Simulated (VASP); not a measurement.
A convergence study with VASP on BaZrO3 (cubic perovskite): one setting is varied, all else stays as given below, so the limit is that of these other settings.

```yaml
crystal:
  lattice:
    - [4.19000, 0.00000, 0.00000]
    - [0.00000, 4.19000, 0.00000]
    - [0.00000, 0.00000, 4.19000]
  atoms:
    - { symbol: Ba, position: [0.00000, 0.00000, 0.00000] }
    - { symbol: Zr, position: [0.50000, 0.50000, 0.50000] }
    - { symbol: O, position: [0.50000, 0.00000, 0.50000] }
    - { symbol: O, position: [0.00000, 0.50000, 0.50000] }
    - { symbol: O, position: [0.50000, 0.50000, 0.00000] }
```

Level of theory: PBE GGA, VASP's PBE PAW potentials (set 64) (plane waves; VASP 6.6.1). The tightest run used: 700 eV cut-off, 14×14×14 Γ-centred mesh, tetrahedra with Blöchl corrections, potentials Ba_sv Zr_sv O.

Gaps are read on the run's mesh, which can miss a band edge.

The settings run are 3×3×3 mesh; 4×4×4 mesh; 5×5×5 mesh; 6×6×6 mesh; 7×7×7 mesh; 8×8×8 mesh; 9×9×9 mesh; 10×10×10 mesh; 11×11×11 mesh; 12×12×12 mesh; 13×13×13 mesh; 14×14×14 mesh. From which on does the energy per atom stay within 0.002 eV/atom of the tightest run?

From 5×5×5 mesh on: it is off by 0.0003 there and by no more than 0.002 in any finer run, while 4×4×4 mesh is off by 0.0021.
```csv
setting,E (eV/atom),pressure (GPa),gap on the mesh (eV),irreducible k-points,difference judged (eV/atom)
3×3×3 mesh,-8.3263,5.29,3.385,4,0.0142
4×4×4 mesh,-8.3384,5.12,3.188,10,0.0021
5×5×5 mesh,-8.3401,5.10,3.298,10,0.0003
6×6×6 mesh,-8.3404,5.10,3.194,20,0.0001
7×7×7 mesh,-8.3405,5.09,3.249,20,0.0000
8×8×8 mesh,-8.3405,5.09,3.195,35,0.0000
9×9×9 mesh,-8.3405,5.09,3.228,35,0.0000
10×10×10 mesh,-8.3405,5.10,3.195,56,0.0000
11×11×11 mesh,-8.3405,5.12,3.217,56,0.0000
12×12×12 mesh,-8.3405,5.09,3.195,84,0.0000
13×13×13 mesh,-8.3405,5.09,3.211,84,0.0000
14×14×14 mesh,-8.3405,5.10,3.195,120,0.0000
```

The compound is BaZrO3 in the cubic perovskite structure. The cell was not relaxed at this level.
